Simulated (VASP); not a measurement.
A convergence study with VASP on Zn (space group no. 194 when undisturbed): a few settings are varied, all else stays as given below, so the limit is that of these other settings. One atom is moved off its site, so that forces are finite.

```xyz
2
Lattice="1.3366 -2.3151 0.0000 1.3366 2.3151 0.0000 0.0000 0.0000 4.9748" Properties=species:S:1:pos:R:3 pbc="T T T"
Zn     1.3366     0.7717     1.2937
Zn     1.3366    -0.7717     3.7311
```

Calculation: PBE GGA, VASP's PBE PAW potentials (set 64) (plane waves; VASP 6.6.1). The last row used: 300 eV cut-off, 14×14×7 Γ-centred mesh, Gaussian smearing of 0.10 eV, potentials Zn.

| setting | E (eV/atom) | pressure (GPa) | largest force (eV/Å) | irreducible k-points |
|---|---|---|---|---|
| NBANDS = 12 | … | … | … | 144 |
| NBANDS = 13 | -1.1021 | -0.80 | 0.109 | 144 |
| NBANDS = 14 | -1.1021 | … | 0.108 | 144 |
| NBANDS = 15 | -1.1021 | -0.87 | 0.108 | 144 |
| NBANDS = 16 | -1.1021 | -0.89 | 0.108 | 144 |
| NBANDS = 18 | -1.1021 | -0.89 | 0.108 | 144 |
| NBANDS = 22 | -1.1021 | -0.90 | 0.108 | 144 |
| NBANDS = 28 | -1.1021 | -0.91 | 0.109 | 144 |
| NBANDS = 44 | -1.1021 | -0.92 | 0.109 | 144 |

Complete the blanks.

- NBANDS = 14, pressure (GPa): -0.84
- NBANDS = 12, E (eV/atom): -0.9400
- NBANDS = 12, pressure (GPa): 0.23
- NBANDS = 12, largest force (eV/Å): 0.079

VASP warned of too few bands at NBANDS = 12; NBANDS = 13.

Left out are rungs that failed or repeat a setting and relaxations that didn't move; long series are thinned to 24 rows.

The structure is a typed Zn crystal (space group no. 194). The cell was not relaxed at this level, it is distorted from the ideal structure.
